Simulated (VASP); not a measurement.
Calculation: rev-vdW-DF2, VASP's PBE PAW potentials (set 64) (plane waves; VASP).

Input for VASP

### POSCAR
```
CoSi2
1
   -0.0000000000     2.6738742460     2.6738742460
    2.6738742460     0.0000000000     2.6738742460
    2.6738742460     2.6738742460     0.0000000000
Co Si
1 2
Direct
  0.0000000000   0.0000000000   0.0000000000
  0.2500000000   0.2500000000   0.2500000000
  0.7500000000   0.7500000000   0.7500000000
```

KPOINTS:
```
k-points along high-symmetry lines
15
Line-mode
Reciprocal
  0.000000   0.000000   0.000000 ! GAMMA
  0.500000   0.000000   0.500000 ! X

  0.500000   0.000000   0.500000 ! X
  0.625000   0.250000   0.625000 ! U

  0.375000   0.375000   0.750000 ! K
  0.000000   0.000000   0.000000 ! GAMMA

  0.000000   0.000000   0.000000 ! GAMMA
  0.500000   0.500000   0.500000 ! L

  0.500000   0.500000   0.500000 ! L
  0.500000   0.250000   0.750000 ! W

  0.500000   0.250000   0.750000 ! W
  0.500000   0.000000   0.500000 ! X
```

INCAR:
```
! general
SYSTEM   = CoSi2
PREC     = Accurate
ENCUT    = 520
LREAL    = F
LASPH    = T
ICHARG   = 11

! electronic loop
EDIFF    = 1E-7
NELM     = 100
ALGO     = Normal
LMAXMIX  = 4

! smearing
ISMEAR   = 0
SIGMA    = 0.05

! functional
GGA      = MK
LUSE_VDW = T
AGGAC    = 0.0
PARAM1   = 0.1234568
PARAM2   = 0.7114
ZAB_VDW  = -1.8867

! output
LWAVE    = F
LCHARG   = F
LORBIT   = 11
```

POTCAR, in this order: Co Si (PBE.64 set). Program: vasp_std. Read from the step before: CHGCAR.

The run wrote:

OUTCAR:
```
 ion  position               nearest neighbor table
   1  0.000  0.000  0.000-   3 2.32   3 2.32   3 2.32   2 2.32   3 2.32   2 2.32   2 2.32   2 2.32
  LATTYP: Found a face centered cubic cell.
 ALAT       =     5.3477484920
 Subroutine PRICEL returns:
 Original cell was already a primitive cell.
 Subroutine GETGRP returns: Found 48 space group operations
The static configuration has the point symmetry O_h .
The dynamic configuration has the point symmetry O_h .
 Subroutine INISYM returns: Found 48 space group operations
   k-points           NKPTS =     90   k-points in BZ     NKDIM =     90   number of bands    NBANDS=     12
   number of dos      NEDOS =    301   number of ions     NIONS =      3
   total plane-waves  NPLWV =  21952
   dimension x,y,z NGX =    28 NGY =   28 NGZ =   28
   dimension x,y,z NGXF=    56 NGYF=   56 NGZF=   56
   ions per type =               1   2
   PREC   = accura    normal or accurate (medium, high low for compatibility)
   ISTART =      0    job   : 0-new  1-cont  2-samecut
   ICHARG =     11    charge: 1-file 2-atom 10-const
   ISPIN  =      1    spin polarized calculation?
   LNONCOLLINEAR =      F non collinear calculations
   LSORBIT =      F    spin-orbit coupling
   INIWAV =      1    electr: 0-lowe 1-rand  2-diag
   ENCUT  =  520.0 eV  38.22 Ry    6.18 a.u.   7.03  7.03  7.03*2*pi/ulx,y,z
   NELM   =    100;   NELMIN=  2; NELMDL= -5     # of ELM steps
   EDIFF  = 0.1E-06   stopping-criterion for ELM
   LREAL  =      F    real-space projection
   NLSPLINE    = F    spline interpolate recip. space projectors
   LMAXMIX     =    4 max onsite mixed and CHGCAR
   VOSKOWN=      0    Vosko Wilk Nusair interpolation
   EDIFFG = 0.1E-05   stopping-criterion for IOM
   NSW    =      0    number of steps for IOM
   NBLOCK =      1;   KBLOCK =      1    inner block; outer block
   IBRION =     -1    ionic relax: 0-MD 1-quasi-New 2-CG
   NFREE  =      0    steps in history (QN), initial steepest desc. (CG)
   ISIF   =      2    stress and relaxation
   ISYM   =      2    0-nonsym 1-usesym 2-fastsym
   TEIN   =    0.0    initial temperature
   TEBEG  =    0.0;   TEEND  =   0.0 temperature during run
   SMASS  =  -3.00    Nose mass-parameter (am)
...
```

OSZICAR:
```
       N       E                     dE             d eps       ncg     rms          rms(c)
DAV:   1     0.741905386048E+02    0.74191E+02   -0.71587E+03  2168   0.136E+03
DAV:   2    -0.108793657261E+02   -0.85070E+02   -0.79354E+02  2208   0.254E+02
DAV:   3    -0.146384471664E+02   -0.37591E+01   -0.36308E+01  2824   0.614E+01
DAV:   4    -0.147229262185E+02   -0.84479E-01   -0.83618E-01  2692   0.818E+00
DAV:   5    -0.147253155461E+02   -0.23893E-02   -0.23889E-02  2864   0.148E+00
DAV:   6    -0.147254386791E+02   -0.12313E-03   -0.12313E-03  3132   0.276E-01
DAV:   7    -0.147254406465E+02   -0.19674E-05   -0.19687E-05  2908   0.287E-02
DAV:   8    -0.147254407397E+02   -0.93241E-07   -0.92770E-07  2352   0.461E-03
   1 F= -.14725441E+02 E0= -.14724476E+02  d E =-.192932E-02
```

**OUTCAR**
```
 val. band max:       10.9361199983   @ k =   0.0714   0.0714   0.0714

 cond. band min:      10.9641331339   @ k =   0.0536   0.0536   0.1071



 k-point     1 :       0.0000    0.0000    0.0000
  band No.  band energies     occupation
      1      -3.0432      2.00000
      2       5.9958      2.00000
      3       5.9958      2.00000
      4       5.9958      2.00000
      5       8.1699      2.00000
      6       8.1699      2.00000
      7      10.8619      1.98881
      8      13.5229      0.00000
      9      13.5229      0.00000
     10      13.5284      0.00000
     11      13.5820      0.00000
     12      13.5820      0.00000

 k-point     2 :       0.0357    0.0000    0.0357
  band No.  band energies     occupation
      1      -3.0173      2.00000
      2       5.9470      2.00000
      3       5.9969      2.00000
      4       5.9969      2.00000
      5       8.1465      2.00000
      6       8.1766      2.00000
      7      10.8967      1.87953
      8      12.9028      0.00000
      9      12.9028      0.00000
     10      13.4871      0.00000
     11      13.5782      0.00000
     12      14.2394      0.00000

 k-point     3 :       0.0714    0.0000    0.0714
  band No.  band energies     occupation
      1      -2.9396      2.00000
      2       5.8095      2.00000
      3       6.0007      2.00000
      4       6.0007      2.00000
      5       8.0751      2.00000
      6       8.1965      2.00000
      7      10.9891      0.28815
      8      12.2915      0.00000
      9      12.2915      0.00000
     10      13.1879      0.00000
     11      13.7469      0.00000
     12      14.9443      0.00000

 k-point     4 :       0.1071    0.0000    0.1071
  band No.  band energies     occupation
      1      -2.8104      2.00000
      2       5.6052      2.00000
      3       6.0079      2.00000
      4       6.0079      2.00000
      5       7.9522      2.00000
      6       8.2288      2.00000
      7      11.1112      0.00001
...
```

The density is held fixed in this step, so its total energy and stress have no physical meaning. The Fermi level behind the printed occupations and band edges comes from the k-points of the path alone, not from a uniform mesh, and the space between the two printed edges is not a band gap.

The compound is CoSi2 in the fluorite structure. It was relaxed first. The run is not spin-polarised, so no magnetic state was tried. The electron count is odd and the run is not spin-polarised, which forces a metal.
